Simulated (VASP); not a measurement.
These are PBE GGA, VASP's PBE PAW potentials (set 64) (plane waves; VASP) values and carry that method's errors.

Input for VASP

KPOINTS:
```
Automatic mesh
0
Gamma
8 5 1
0 0 0
```

INCAR:
```
ALGO = Normal
DIPOL = 0.5 0.5 0.5
EDIFF = 1E-5
EDIFFG = -0.03
ENCUT = 400
GGA = PE
IBRION = 2
IDIPOL = 3
ISIF = 2
ISMEAR = 1
LASPH = .True.
LCHARG = .False.
LDIPOL = .True.
LMAXMIX = 4
LREAL = .False.
LWAVE = .True.
NELM = 100
NELMIN = 4
NSW = 50
PREC = Normal
SIGMA = 0.1
SYSTEM = Tl(100) slab
```

File POSCAR:
```
Tl(100) slab
1
    3.5929932554     0.0000000000     0.0000000000
    0.0000000000     5.6297146819     0.0000000000
    0.0000000000     0.0000000000    31.1346780642
Tl
10
Direct
  0.5000000000   0.5000000000   0.3167750000
  0.0000000000   0.0000000000   0.2834620000
  0.0000000000   0.5000000000   0.4167160000
  0.5000000000   0.0000000000   0.3834020000
  0.5000000000   0.5000000000   0.5166570000
  0.0000000000   0.0000000000   0.4833430000
  0.0000000000   0.5000000000   0.6165980000
  0.5000000000   0.0000000000   0.5832840000
  0.5000000000   0.5000000000   0.7165380000
  0.0000000000   0.0000000000   0.6832250000
```

POTCAR, in this order: Tl_d (PBE.64 set). Program: vasp_std.

The resulting files:

**OSZICAR**
```
       N       E                     dE             d eps       ncg     rms          rms(c)
DAV:   1     0.585919168319E+03    0.58592E+03   -0.57611E+04  3060   0.115E+03
DAV:   2     0.409113164528E+01   -0.58183E+03   -0.56448E+03  2582   0.253E+02
DAV:   3    -0.212721097816E+02   -0.25363E+02   -0.24750E+02  2618   0.388E+01
DAV:   4    -0.219692661260E+02   -0.69716E+00   -0.69427E+00  2664   0.564E+00
DAV:   5    -0.220094238645E+02   -0.40158E-01   -0.40156E-01  2910   0.128E+00    0.496E+00
DAV:   6    -0.217730799865E+02    0.23634E+00   -0.12057E+00  2604   0.978E+00    0.328E+00
DAV:   7    -0.217162451998E+02    0.56835E-01   -0.99949E-01  2552   0.609E+00    0.272E+00
DAV:   8    -0.215573614700E+02    0.15888E+00   -0.34047E-01  2558   0.412E+00    0.749E-01
DAV:   9    -0.215523966747E+02    0.49648E-02   -0.76905E-02  2646   0.146E+00    0.177E-01
DAV:  10    -0.215512904622E+02    0.11062E-02   -0.73195E-03  2592   0.539E-01    0.991E-02
DAV:  11    -0.215502835147E+02    0.10069E-02   -0.23502E-03  2578   0.286E-01    0.737E-02
DAV:  12    -0.215501491161E+02    0.13440E-03   -0.28445E-04  2598   0.672E-02    0.331E-02
DAV:  13    -0.215500207661E+02    0.12835E-03   -0.37268E-04  2226   0.439E-02    0.244E-02
DAV:  14    -0.215504222401E+02   -0.40147E-03   -0.17668E-04  1868   0.509E-02    0.116E-02
DAV:  15    -0.215506757915E+02   -0.25355E-03   -0.46220E-05  1742   0.295E-02    0.599E-03
DAV:  16    -0.215508597113E+02   -0.18392E-03   -0.14183E-05  1582   0.158E-02    0.430E-03
DAV:  17    -0.215509083455E+02   -0.48634E-04   -0.20657E-06  1546   0.101E-02    0.221E-03
DAV:  18    -0.215509570194E+02   -0.48674E-04   -0.86907E-06  1530   0.657E-03    0.129E-03
DAV:  19    -0.215509650478E+02   -0.80283E-05   -0.38749E-07  1512   0.550E-03
   1 F= -.21550965E+02 E0= -.21552234E+02  d E =-.215510E+02
       N       E                     dE             d eps       ncg     rms          rms(c)
DAV:   1    -0.215515120305E+02   -0.55501E-03   -0.31629E-01  2420   0.159E+00    0.340E-02
DAV:   2    -0.215518320596E+02   -0.32003E-03   -0.31450E-03  2522   0.247E-01    0.807E-03
DAV:   3    -0.215518425734E+02   -0.10514E-04   -0.72690E-05  2374   0.346E-02    0.935E-03
DAV:   4    -0.215518445041E+02   -0.19308E-05   -0.48302E-06  1442   0.141E-02
   2 F= -.21551845E+02 E0= -.21553104E+02  d E =-.879456E-03
       N       E                     dE             d eps       ncg     rms          rms(c)
DAV:   1    -0.215511834446E+02    0.65913E-03   -0.28487E+00  2346   0.478E+00    0.100E-01
DAV:   2    -0.215540153625E+02   -0.28319E-02   -0.28337E-02  2524   0.742E-01    0.257E-02
DAV:   3    -0.215540796765E+02   -0.64314E-04   -0.67301E-04  2652   0.108E-01    0.297E-02
DAV:   4    -0.215540786227E+02    0.10538E-05   -0.45982E-05  2056   0.434E-02
   3 F= -.21554079E+02 E0= -.21555297E+02  d E =-.311357E-02
       N       E                     dE             d eps       ncg     rms          rms(c)
DAV:   1    -0.215455266416E+02    0.85530E-02   -0.11408E+01  2340   0.958E+00    0.201E-01
DAV:   2    -0.215568613844E+02   -0.11335E-01   -0.11341E-01  2536   0.149E+00    0.531E-02
DAV:   3    -0.215571133885E+02   -0.25200E-03   -0.27506E-03  2628   0.225E-01    0.603E-02
DAV:   4    -0.215571104365E+02    0.29520E-05   -0.20205E-04  2560   0.902E-02    0.522E-02
DAV:   5    -0.215571302394E+02   -0.19803E-04   -0.38094E-05  1814   0.391E-02    0.167E-02
DAV:   6    -0.215571413863E+02   -0.11147E-04   -0.14881E-05  1682   0.206E-02    0.984E-03
DAV:   7    -0.215571430396E+02   -0.16533E-05   -0.29302E-06  1360   0.749E-03
   4 F= -.21557143E+02 E0= -.21558225E+02  d E =-.617799E-02
       N       E                     dE             d eps       ncg     rms          rms(c)
DAV:   1    -0.215109201093E+02    0.46221E-01   -0.45827E+01  2340   0.193E+01    0.421E-01
DAV:   2    -0.215561166837E+02   -0.45197E-01   -0.45245E-01  2538   0.298E+00    0.974E-02
DAV:   3    -0.215571332628E+02   -0.10166E-02   -0.10901E-02  2592   0.457E-01    0.112E-01
DAV:   4    -0.215571237299E+02    0.95329E-05   -0.82174E-04  2562   0.177E-01    0.980E-02
DAV:   5    -0.215571680661E+02   -0.44336E-04   -0.13856E-04  2278   0.687E-02    0.389E-02
DAV:   6    -0.215571966444E+02   -0.28578E-04   -0.53167E-05  1888   0.390E-02    0.177E-02
DAV:   7    -0.215572010366E+02   -0.43922E-05   -0.78108E-06  1504   0.121E-02
   5 F= -.21557201E+02 E0= -.21557952E+02  d E =-.623599E-02
       N       E                     dE             d eps       ncg     rms          rms(c)
DAV:   1    -0.215449421596E+02    0.12254E-01   -0.13238E+01  2346   0.104E+01    0.217E-01
DAV:   2    -0.215579109013E+02   -0.12969E-01   -0.13000E-01  2540   0.162E+00    0.555E-02
DAV:   3    -0.215582051485E+02   -0.29425E-03   -0.31177E-03  2568   0.253E-01    0.624E-02
DAV:   4    -0.215581946734E+02    0.10475E-04   -0.28102E-04  2592   0.108E-01    0.538E-02
DAV:   5    -0.215582144574E+02   -0.19784E-04   -0.49500E-05  1870   0.372E-02    0.161E-02
DAV:   6    -0.215582218500E+02   -0.73926E-05   -0.13882E-05  1592   0.147E-02
   6 F= -.21558222E+02 E0= -.21559152E+02  d E =-.725680E-02
       N       E                     dE             d eps       ncg     rms          rms(c)
DAV:   1    -0.215564247310E+02    0.17897E-02   -0.34762E+00  2346   0.547E+00    0.989E-02
DAV:   2    -0.215597062698E+02   -0.32815E-02   -0.32750E-02  2498   0.831E-01    0.272E-02
DAV:   3    -0.215597739176E+02   -0.67648E-04   -0.68984E-04  2790   0.101E-01    0.321E-02
DAV:   4    -0.215597754981E+02   -0.15805E-05   -0.23523E-05  1872   0.295E-02
   7 F= -.21559775E+02 E0= -.21560717E+02  d E =-.155365E-02
       N       E                     dE             d eps       ncg     rms          rms(c)
DAV:   1    -0.215571973346E+02    0.25766E-02   -0.40052E+00  2340   0.588E+00    0.105E-01
DAV:   2    -0.215609759362E+02   -0.37786E-02   -0.37732E-02  2512   0.894E-01    0.327E-02
DAV:   3    -0.215610469313E+02   -0.70995E-04   -0.79282E-04  2594   0.117E-01    0.354E-02
DAV:   4    -0.215610496305E+02   -0.26993E-05   -0.52018E-05  2120   0.469E-02
   8 F= -.21561050E+02 E0= -.21561973E+02  d E =-.282778E-02
```

File OUTCAR:
```
------------------------ aborting loop because EDIFF is reached ----------------------------------------
  FORCE on cell =-STRESS in cart. coord.  units (eV):
  Direction    XX          YY          ZZ          XY          YZ          ZX
  --------------------------------------------------------------------------------------
  Total       -2.0149652      0.5769194     -0.7625016      0.0000000      0.0000000      0.0000000
  in kB       -5.1261460      1.4677044     -1.9398323      0.0000000      0.0000000      0.0000000
  external PRESSURE =      -1.8660913 kB  Pullay stress =       0.0000000 kB
  volume of cell :      629.78
      direct lattice vectors                 reciprocal lattice vectors
     3.592993255  0.000000000  0.000000000     0.278319476  0.000000000  0.000000000
     0.000000000  5.629714682  0.000000000     0.000000000  0.177628895  0.000000000
     0.000000000  0.000000000 31.134678064     0.000000000  0.000000000  0.032118527
 POSITION                                       TOTAL-FORCE (eV/Angst)
 -----------------------------------------------------------------------------------
      1.79650      2.81486      9.83915         0.000000      0.000000      0.021369
      0.00000      0.00000      8.91244         0.000000      0.000000      0.009359
      0.00000      2.81486     12.98659         0.000000      0.000000     -0.016056
      1.79650      0.00000     11.95484         0.000000      0.000000      0.024490
      1.79650      2.81486     16.07338         0.000000      0.000000      0.001866
      0.00000      0.00000     15.06130         0.000000      0.000000     -0.001866
      0.00000      2.81486     19.17984         0.000000      0.000000     -0.024490
      1.79650      0.00000     18.14808         0.000000      0.000000      0.016056
      1.79650      2.81486     22.22224         0.000000      0.000000     -0.009359
      0.00000      0.00000     21.29553         0.000000      0.000000     -0.021369
 -----------------------------------------------------------------------------------
    total drift:                                0.000000      0.000000      0.000000
  FREE ENERGIE OF THE ION-ELECTRON SYSTEM (eV)
  ---------------------------------------------------
  free  energy   TOTEN  =       -21.5610496305 eV

  energy  without entropy=      -21.5638195122  energy(sigma->0) =      -21.56197292

 reached required accuracy - stopping structural energy minimisation
```
(Selected blocks of OUTCAR.)

File CONTCAR:
```
Tl(100) slab
   1.00000000000000
     3.5929932554000001    0.0000000000000000    0.0000000000000000
     0.0000000000000000    5.6297146819000004    0.0000000000000000
     0.0000000000000000    0.0000000000000000   31.1346780641999992
  Tl
    10
Direct
     0.5000000000000000    0.5000000000000000    0.3160188866086597
     0.0000000000000000    0.0000000000000000    0.2862544278380070
     0.0000000000000000    0.5000000000000000    0.4171102548541115
     0.5000000000000000    0.0000000000000000    0.3839719214465356
     0.5000000000000000    0.5000000000000000    0.5162533003883212
     0.0000000000000000    0.0000000000000000    0.4837466996116787
     0.0000000000000000    0.5000000000000000    0.6160280785534643
     0.5000000000000000    0.0000000000000000    0.5828897451458884
     0.5000000000000000    0.5000000000000000    0.7137455721619930
     0.0000000000000000    0.0000000000000000    0.6839811133913402
```

The cell is a thin slab with vacuum, built from Tl (hcp): (100) face.
